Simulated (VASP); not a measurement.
Output of a VASP run:

### OSZICAR
```
       N       E                     dE             d eps       ncg     rms          rms(c)
DAV:   1     0.960598123641E+02    0.96060E+02   -0.62465E+03   802   0.121E+03
DAV:   2    -0.633900531162E+01   -0.10240E+03   -0.94695E+02  1191   0.326E+02
DAV:   3    -0.150190743474E+02   -0.86801E+01   -0.85822E+01  1200   0.100E+02
DAV:   4    -0.151355410061E+02   -0.11647E+00   -0.11622E+00  1212   0.980E+00
DAV:   5    -0.151364410454E+02   -0.90004E-03   -0.89983E-03  1099   0.693E-01    0.156E+01
DAV:   6    -0.133057290713E+02    0.18307E+01   -0.13235E+01  1222   0.295E+01    0.158E+01
DAV:   7    -0.132033214259E+02    0.10241E+00   -0.58261E-01  1183   0.718E+00    0.943E+00
DAV:   8    -0.132130130760E+02   -0.96917E-02   -0.80917E-02  1192   0.384E+00    0.610E-01
DAV:   9    -0.132127267372E+02    0.28634E-03   -0.29983E-03  1022   0.533E-01    0.114E-01
DAV:  10    -0.132131568165E+02   -0.43008E-03   -0.63039E-04  1144   0.291E-01    0.970E-02
DAV:  11    -0.132131678952E+02   -0.11079E-04   -0.46827E-05  1206   0.837E-02    0.349E-02
DAV:  12    -0.132131722413E+02   -0.43461E-05   -0.66851E-06   869   0.235E-02    0.144E-03
DAV:  13    -0.132131723848E+02   -0.14347E-06   -0.14002E-07   969   0.377E-03    0.929E-04
DAV:  14    -0.132131724522E+02   -0.67482E-07   -0.32841E-08   622   0.231E-03
   1 F= -.13785721E+02 E0= -.13785721E+02  d E =-.216204E-11
```

OUTCAR:
```
------------------------ aborting loop because EDIFF is reached ----------------------------------------
 Edisp (eV)   -0.57255
  FORCE on cell =-STRESS in cart. coord.  units (eV):
  Direction    XX          YY          ZZ          XY          YZ          ZX
  --------------------------------------------------------------------------------------
  Total      -1.20654    -1.20654    -1.20654    -0.00000     0.00000     0.00000
  in kB     -60.86188   -60.86188   -60.86188    -0.00000     0.00000     0.00000
  external pressure =      -60.86 kB  Pullay stress =        0.00 kB
  volume of cell :       31.76
      direct lattice vectors                 reciprocal lattice vectors
     0.000000000  2.513576809  2.513576809    -0.198919722  0.198919722  0.198919722
     2.513576809  0.000000000  2.513576809     0.198919722 -0.198919722  0.198919722
     2.513576809  2.513576809  0.000000000     0.198919722  0.198919722 -0.198919722
  FREE ENERGIE OF THE ION-ELECTRON SYSTEM (eV)
  ---------------------------------------------------
  free  energy   TOTEN  =       -13.7857214012 eV

  energy  without entropy=      -13.7857214012  energy(sigma->0) =      -13.78572140
```
(Selected blocks of OUTCAR.)

**POSCAR**
```
EuO
1
    0.0000000000     2.5135768091     2.5135768091
    2.5135768091     0.0000000000     2.5135768091
    2.5135768091     2.5135768091     0.0000000000
Eu O
1 1
Direct
  0.0000000000   0.0000000000   0.0000000000
  0.5000000000   0.5000000000   0.5000000000
```

### Question
Write an INCAR and KPOINTS that could have produced this output.

### Answer
This is not unique; one that fits is the input of the run itself, PBE GGA with D3 dispersion (Becke-Johnson damping), plane waves, VASP's PBE PAW potentials (set 64).

File KPOINTS:
```
Automatic mesh
0
Gamma
9 9 9
0 0 0
```

**INCAR**
```
SIGMA = 0.05   # width (eV)
ENCUT = 520
ISMEAR = 0   # Gaussian
LWAVE = F
LASPH = T   # aspherical one-centre terms
SYSTEM = EuO
LCHARG = F
LMAXMIX = 6
NELM = 100
EDIFF = 1E-7
IVDW = 12
PREC = Accurate
GGA = PE   # PBE
ISIF = 2
ALGO = Normal
LREAL = F   # projection in real space or not
```

POTCAR, in this order: Eu_2 O (PBE.64 set). Program: vasp_std.

The 4f electrons are frozen in the core of the lanthanide potential, so 4f levels, which can set the real gap, and their magnetism are missing.

The compound is EuO in the rock salt structure. This cell is one point of a volume scan, at 1.06 of the reference volume.
